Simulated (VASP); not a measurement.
Data:

```
TiSe2
1.0
    3.54981     0.00000     0.00000
   -1.77491     3.07423     0.00000
    0.00000     0.00000     6.33557
Ti Se
1 2
Direct
  0.00000   0.00000   0.00000
  0.33333   0.66667   0.23993
  0.66667   0.33333   0.76007
```

Calculation: PBE GGA, VASP's PBE PAW potentials (set 64) (plane waves; VASP). Numerical set-up: 300 eV cut-off, 11×11×5 Γ-centred mesh, Gaussian smearing of 0.10 eV, potentials Ti_sv Se.

At this cut-off the stress carries a Pulay error, which pulls relaxed volumes low.

Give the stress tensor in GPa (positive for a compressed cell).

```
0.73  0.00  0.00
0.00  0.73  0.00
0.00  0.00  2.04
```
The pressure is its mean diagonal, 1.17 GPa.

The structure comes from a computed database's TiSe2 entry; how it stands against other phases isn't given here. The cell was not relaxed at this level.
